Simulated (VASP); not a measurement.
Computed with vdW-DF2, VASP's PBE PAW potentials (set 64) (plane waves; VASP).

The input files of a VASP run:

### KPOINTS
```
Regular mesh
0
gamma
 6 6 3
```

### INCAR
```
SYSTEM = ZrSe2
PREC = Accurate
ENCUT = 520
EDIFF = 1E-6
NELM = 100
ALGO = Normal
LREAL = .FALSE.
LASPH = .TRUE.
ISMEAR = 0
SIGMA = 0.05
GGA = ML
ZAB_VDW = -1.8867
LUSE_VDW = .TRUE.
AGGAC = 0.0
LMAXMIX = 4
LWAVE = .FALSE.
LCHARG = .FALSE.
IBRION = 2
ISIF = 3
NSW = 60
EDIFFG = -0.02
```

POSCAR:
```
ZrSe2
1
    1.9629734554    -3.3999700147     0.0000000000
    1.9629734554     3.3999700147    -0.0000000000
    0.0000000000    -0.0000000000     6.4259230997
Zr Se
1 2
Direct
  0.0000000000   0.0000000000   0.0000000000
  0.3333330000   0.6666670000   0.2467142228
  0.6666670000   0.3333330000   0.7532857772
```

POTCAR, in this order: Zr_sv Se (PBE.64 set). Program: vasp_std.

Problem. Estimate the energy per atom (σ→0).

Solution. 
The energy per atom (σ→0) is -4.190 eV/atom.

OSZICAR:
```
...
DAV:   7    -0.125499689428E+02   -0.11548E-02   -0.60367E-01   720   0.483E+00    0.227E+00
DAV:   8    -0.125647919520E+02   -0.14823E-01   -0.11248E-01   736   0.226E+00    0.575E-01
DAV:   9    -0.125699555356E+02   -0.51636E-02   -0.11804E-02   712   0.895E-01    0.222E-01
DAV:  10    -0.125707174056E+02   -0.76187E-03   -0.14371E-03   824   0.363E-01    0.719E-02
DAV:  11    -0.125707269076E+02   -0.95020E-05   -0.11501E-04   624   0.765E-02    0.217E-02
DAV:  12    -0.125707330269E+02   -0.61193E-05   -0.24680E-05   720   0.462E-02    0.946E-03
DAV:  13    -0.125707334260E+02   -0.39905E-06   -0.30050E-06   696   0.163E-02
   1 F= -.12570733E+02 E0= -.12570733E+02  d E =-.125707E+02
```

The compound is ZrSe2 in the 1T layered structure. It was relaxed first, which changed the volume by +13 %. The start is the result of an earlier pass.
